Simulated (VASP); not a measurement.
# CoCl2 (Fm-3m) in VASP: notebook, part 3 of 3

VASP 6.6.1.

**5. Single point, LDA+U, collinear spin, zero start**

File INCAR:

```
PREC = Accurate
ENCUT = 520
EDIFF = 1E-6
ISMEAR = 0
SIGMA = 0.05
LREAL = F
LASPH = T
NELM = 120
ALGO = Normal
ISIF = 2
LWAVE = F
LCHARG = F
ISPIN = 2
MAGMOM = 0 0 0
LORBIT = 11
LMAXMIX = 4
LDAU = T
LDAUTYPE = 2
LDAUL = 2 -1
LDAUU = 3 0
LDAUJ = 0 0
LDAUPRINT = 1
NBANDS = 22
```

File KPOINTS:

```
regular mesh
0
Gamma
  5 5 5
```

File POSCAR:

```
CoCl2
1.0
    0.0000000000      3.0618623500      3.0618623500
    3.0618623500      0.0000000000      3.0618623500
    3.0618623500      3.0618623500      0.0000000000
Co Cl
1 2
Direct
    0.0000000000      0.0000000000      0.0000000000
    0.2500000000      0.2500000000      0.2500000000
    0.7500000000      0.7500000000      0.7500000000
```

Potentials or basis: VASP PAW LDA potentials, release 64 (Co, Cl).

The run is started by

```
cat potpaw_LDA.64/Co/POTCAR potpaw_LDA.64/Cl/POTCAR > POTCAR
mpirun -np 1 vasp_std > vasp.out
```

OUTCAR:

```text
PREC = Accurate
   ENCUT = 520
   EDIFF = 1E-6
   ISMEAR = 0
   LREAL = F
   LASPH = T
   NELM = 120
   ISIF = 2
   ISPIN = 2
   LORBIT = 11

 ion  position               nearest neighbor table
   1  0.000  0.000  0.000-   3 2.65   3 2.65   3 2.65   2 2.65   3 2.65   2 2.65   2 2.65   2 2.65

   2  0.250  0.250  0.250-   1 2.65   1 2.65   1 2.65   1 2.65
   3  0.750  0.750  0.750-   1 2.65   1 2.65   1 2.65   1 2.65

  LATTYP: Found a face centered cubic cell.
 ALAT       =     6.1237247000

  Lattice vectors:

 A1 = (   0.0000000000,   3.0618623500,   3.0618623500)
 A2 = (   3.0618623500,   0.0000000000,   3.0618623500)
 A3 = (   3.0618623500,   3.0618623500,   0.0000000000)

Analysis of symmetry for initial positions (statically):
=====================================================================
 Subroutine PRICEL returns:
 Original cell was already a primitive cell.

 Routine SETGRP: Setting up the symmetry group for a
 face centered cubic supercell.

 Subroutine GETGRP returns: Found 48 space group operations
 (whereof 48 operations were pure point group operations)
 out of a pool of 48 trial point group operations.

The static configuration has the point symmetry O_h .

Analysis of symmetry for dynamics (positions and initial velocities):
=====================================================================
 Subroutine PRICEL returns:
 Original cell was already a primitive cell.

 Routine SETGRP: Setting up the symmetry group for a
 face centered cubic supercell.

 Subroutine GETGRP returns: Found 48 space group operations
 (whereof 48 operations were pure point group operations)
 out of a pool of 48 trial point group operations.

The dynamic configuration has the point symmetry O_h .

Analysis of structural, dynamic, and magnetic symmetry:
=====================================================================
 Subroutine PRICEL returns:
 Original cell was already a primitive cell.

 Routine SETGRP: Setting up the symmetry group for a
 face centered cubic supercell.

 Subroutine GETGRP returns: Found 48 space group operations
 (whereof 48 operations were pure point group operations)
 out of a pool of 48 trial point group operations.

The overall configuration has the point symmetry O_h .

 Subroutine INISYM returns: Found 48 space group operations
 (whereof 48 operations are pure point group operations),
 and found     1 'primitive' translations

----------------------------------------------------------------------------------------

                                     Primitive cell

  volume of cell :      57.4099

  direct lattice vectors                    reciprocal lattice vectors
     0.000000000  3.061862350  3.061862350    -0.163299307  0.163299307  0.163299307
[... 127 lines left out ...]

atom =   1  type =  1  l = 2

 onsite density matrix

spin component  1

  0.6064  0.0000  0.0000  0.0000  0.0000
  0.0000  0.6064  0.0000  0.0000  0.0000
  0.0000  0.0000  0.9273 -0.0000  0.0000
  0.0000  0.0000 -0.0000  0.6064  0.0000
  0.0000  0.0000  0.0000  0.0000  0.9273

spin component  2

  0.6065  0.0000  0.0000  0.0000 -0.0000
  0.0000  0.6065  0.0000  0.0000  0.0000
  0.0000  0.0000  0.9273 -0.0000  0.0000
  0.0000  0.0000 -0.0000  0.6065  0.0000
 -0.0000  0.0000  0.0000  0.0000  0.9273

 occupancies and eigenvectors

  o =  0.6064  v =  0.0000  0.9970  0.0000 -0.0773  0.0000  0.0000  0.0000  0.0000  0.0000  0.0000      0.0000  0.0000  0.0000  0.0000  0.0000  0.0000  0.0000  0.0000  0.0000  0.0000
  o =  0.6064  v =  0.0000  0.0773  0.0000  0.9970  0.0000  0.0000  0.0000  0.0000  0.0000  0.0000      0.0000  0.0000  0.0000  0.0000  0.0000  0.0000  0.0000  0.0000  0.0000  0.0000
  o =  0.6064  v =  1.0000  0.0000  0.0000  0.0000  0.0000  0.0000  0.0000  0.0000  0.0000  0.0000      0.0000  0.0000  0.0000  0.0000  0.0000  0.0000  0.0000  0.0000  0.0000  0.0000
  o =  0.6065  v =  0.0000  0.0000  0.0000  0.0000  0.0000  1.0000  0.0000  0.0000  0.0000  0.0000      0.0000  0.0000  0.0000  0.0000  0.0000  0.0000  0.0000  0.0000  0.0000  0.0000
  o =  0.6065  v =  0.0000  0.0000  0.0000  0.0000  0.0000  0.0000  0.9515 -0.0000 -0.3075  0.0000      0.0000  0.0000  0.0000  0.0000  0.0000  0.0000  0.0000  0.0000  0.0000  0.0000
  o =  0.6065  v =  0.0000  0.0000  0.0000  0.0000  0.0000  0.0000 -0.3075  0.0000 -0.9515 -0.0000      0.0000  0.0000  0.0000  0.0000  0.0000  0.0000  0.0000  0.0000  0.0000  0.0000
  o =  0.9273  v =  0.0000 -0.0000 -0.0313 -0.0000  0.9995  0.0000  0.0000  0.0000  0.0000  0.0000      0.0000  0.0000  0.0000  0.0000  0.0000  0.0000  0.0000  0.0000  0.0000  0.0000
  o =  0.9273  v =  0.0000  0.0000 -0.9995  0.0000 -0.0313  0.0000  0.0000  0.0000  0.0000  0.0000      0.0000  0.0000  0.0000  0.0000  0.0000  0.0000  0.0000  0.0000  0.0000  0.0000
  o =  0.9273  v =  0.0000  0.0000  0.0000  0.0000  0.0000  0.0000 -0.0000 -1.0000 -0.0000  0.0077      0.0000  0.0000  0.0000  0.0000  0.0000  0.0000  0.0000  0.0000  0.0000  0.0000
  o =  0.9273  v =  0.0000  0.0000  0.0000  0.0000  0.0000  0.0000 -0.0000  0.0077 -0.0000  1.0000      0.0000  0.0000  0.0000  0.0000  0.0000  0.0000  0.0000  0.0000  0.0000  0.0000

 number of electron      22.9999994 magnetization      -0.0000233

 Free energy of the ion-electron system (eV)
  ---------------------------------------------------
  ext. energy  EPLUGINS =         0.00000000
  ---------------------------------------------------
  free energy    TOTEN  =        -9.27717830 eV

  energy without entropy =       -9.26580589  energy(sigma->0) =       -9.27149209

 E-fermi :   3.9328     XC(G=0): -10.2767

 val. band max:        3.9041973655   @ k =  -0.4000   0.2000   0.0000
 cond. band min:       3.9731496730   @ k =   0.2000   0.2000   0.0000
 fundamental gap:      0.0689523075
 Fermi energy:         3.9328279122

 spin component 1

 k-point     1 :       0.0000    0.0000    0.0000
  band No.  band energies     occupation
      1     -12.3968      1.00000
      2     -10.0666      1.00000
      3      -0.8679      1.00000
      4      -0.8679      1.00000
      5      -0.8679      1.00000
      6       1.9559      1.00000
[... 239 lines left out ...]
     21      16.2655      0.00000
     22      16.7206      0.00000
 Fermi energy:         3.9328279122

 spin component 2

 k-point     1 :       0.0000    0.0000    0.0000
  band No.  band energies     occupation
      1     -12.3967      1.00000
      2     -10.0665      1.00000
      3      -0.8679      1.00000
      4      -0.8679      1.00000
      5      -0.8679      1.00000
      6       1.9559      1.00000
[... 239 lines left out ...]
     21      16.2656      0.00000
     22      16.7206      0.00000

------------------------ aborting loop because EDIFF is reached ----------------------------------------

  FORCE on cell =-STRESS in cart. coord.  units (eV):
  Direction    XX          YY          ZZ          XY          YZ          ZX
  --------------------------------------------------------------------------------------
  -------------------------------------------------------------------------------------
  Total       -3.8970703     -3.8970703     -3.8970703      0.0000000      0.0000000      0.0000000
  in kB     -108.7581566   -108.7581566   -108.7581566      0.0000000      0.0000000      0.0000000
  external PRESSURE =    -108.7581566 kB  Pullay stress =       0.0000000 kB

 VOLUME and BASIS-vectors are now :
 -----------------------------------------------------------------------------
  energy-cutoff  :      520.00
  volume of cell :       57.41
      direct lattice vectors                 reciprocal lattice vectors
     0.000000000  3.061862350  3.061862350    -0.163299307  0.163299307  0.163299307
     3.061862350  0.000000000  3.061862350     0.163299307 -0.163299307  0.163299307
     3.061862350  3.061862350  0.000000000     0.163299307  0.163299307 -0.163299307

 POSITION                                       TOTAL-FORCE (eV/Angst)
 -----------------------------------------------------------------------------------
      0.00000      0.00000      0.00000         0.000000      0.000000      0.000000
      1.53093      1.53093      1.53093         0.000000      0.000000      0.000000
      4.59279      4.59279      4.59279        -0.000000     -0.000000     -0.000000
 -----------------------------------------------------------------------------------
    total drift:                                0.000000     -0.000000      0.000000

  FREE ENERGIE OF THE ION-ELECTRON SYSTEM (eV)
  ---------------------------------------------------
  free  energy   TOTEN  =        -9.2771782996 eV

  energy  without entropy=       -9.2658058897  energy(sigma->0) =       -9.27149209

 total charge

# of ion       s       p       d       tot
------------------------------------------
    1        0.210   0.202   7.326   7.738
    2        1.619   3.388   0.000   5.007
    3        1.619   3.388   0.000   5.007
--------------------------------------------------
tot          3.449   6.978   7.326  17.752

 magnetization (x)

# of ion       s       p       d       tot
------------------------------------------
    1        0.000  -0.000  -0.001  -0.001
    2        0.000  -0.000   0.000  -0.000
    3        0.000  -0.000   0.000  -0.000
--------------------------------------------------
tot          0.000  -0.000  -0.001  -0.001
```

OSZICAR:

```text
N       E                     dE             d eps       ncg     rms          rms(c)
DAV:   1     0.166807167192E+03    0.16681E+03   -0.98362E+03   880   0.994E+02
DAV:   2     0.666213844836E+01   -0.16015E+03   -0.14807E+03   948   0.244E+02
DAV:   3    -0.952252926479E+01   -0.16185E+02   -0.15772E+02  1078   0.838E+01
DAV:   4    -0.990282048898E+01   -0.38029E+00   -0.37921E+00  1068   0.132E+01
DAV:   5    -0.991580037968E+01   -0.12980E-01   -0.12978E-01  1210   0.251E+00    0.115E+01
DAV:   6    -0.123042397261E+02   -0.23884E+01   -0.10643E+01  1080   0.441E+01    0.205E+01
DAV:   7    -0.929152274005E+01    0.30127E+01   -0.20798E+01   988   0.598E+01    0.539E+00
DAV:   8    -0.926613296980E+01    0.25390E-01   -0.52379E-01  1314   0.805E+00    0.798E-01
DAV:   9    -0.927600820515E+01   -0.98752E-02   -0.48280E-02  1078   0.128E+00    0.315E-01
DAV:  10    -0.928054248189E+01   -0.45343E-02   -0.18122E-03  1198   0.439E-01    0.135E+00
DAV:  11    -0.927732060341E+01    0.32219E-02   -0.38149E-04  1284   0.222E-01    0.476E-01
DAV:  12    -0.927718388070E+01    0.13672E-03   -0.41927E-04  1048   0.216E-01    0.634E-02
DAV:  13    -0.927717765203E+01    0.62287E-05   -0.78705E-05  1324   0.959E-02    0.242E-02
DAV:  14    -0.927717815944E+01   -0.50741E-06   -0.10378E-05  1318   0.351E-02    0.154E-02
DAV:  15    -0.927717829957E+01   -0.14014E-06   -0.15168E-06   748   0.145E-02
   1 F= -.92771783E+01 E0= -.92714921E+01  d E =-.113724E-01  mag=     0.0000
```

stdout:

```text
POSCAR found type information on POSCAR CoCl
 POSCAR found :  2 types and       3 ions
 scaLAPACK will be used
 LDA part: xc-table for (Slater(with rela. corr.)+CA(PZ))
 , standard interpolation
 POSCAR, INCAR and KPOINTS ok, starting setup
 FFT: planning ... GRIDC
 FFT: planning ... GRID_SOFT
 FFT: planning ... GRID
 WAVECAR not read
 entering main loop
```

It took 68 s on 1 thread of AMD EPYC, shared host; peak memory 0.13 GiB.

What came out:

```
Free energy                                           : -9.2772 eV
Pressure                                              : -10.9 GPa
Band gap on the k mesh                                : none (metal or under the smearing width)
Net moment                                            : 0.00 μB per cell
Valence electrons inside the program's atomic spheres : Co 7.74; Cl 5.01
```

Eigenvalues of the final occupation matrices:
```csv
site,spin,trace,eigenvalues
site 1 d,1,3.67,0.61 0.61 0.61 0.93 0.93
site 1 d,2,3.67,0.61 0.61 0.61 0.93 0.93
```

**6. Overview**

| spin | U | fixed moment (μB) | supercell matrix | gap on the mesh (eV) | pressure (GPa) | moment (μB) |
| --- | --- | --- | --- | --- | --- | --- |
| collinear, ferromagnetic start | Co d U = 7 eV | 1 | - | - | -7.5 | 1.00 |
| collinear, ferromagnetic start | Co d U = 3 eV | - | - | 1.43 | -5.7 | 3.00 |
| collinear, antiferromagnetic start | Co d U = 3 eV | - | [1, 0, 0, 0, 1, 0, 0, 0, 2] | 1.60 | -5.9 | 0.00 |
| collinear, zero start | Co d U = 3 eV | - | - | none | -10.9 | 0.00 |

Alike in all rows: task single point; level LDA+U; potentials or basis VASP PAW LDA potentials, release 64 (Co, Cl); cell as given; k mesh 5 × 5 × 5; cutoff (eV) 520; smearing gaussian 0.05 eV.

On the cell as given the gap runs from zero (LDA+U) to 1.60 eV (LDA+U).

Caveats: a cell with one magnetic atom can't hold antiferromagnetic order, which such compounds often take (some runs); an odd mesh through Γ misses points on the zone boundary, where band edges often lie (some runs); the total moment is fixed, so each spin has its own Fermi level (some runs).

Absolute energies hang on the potentials; compare differences alone.
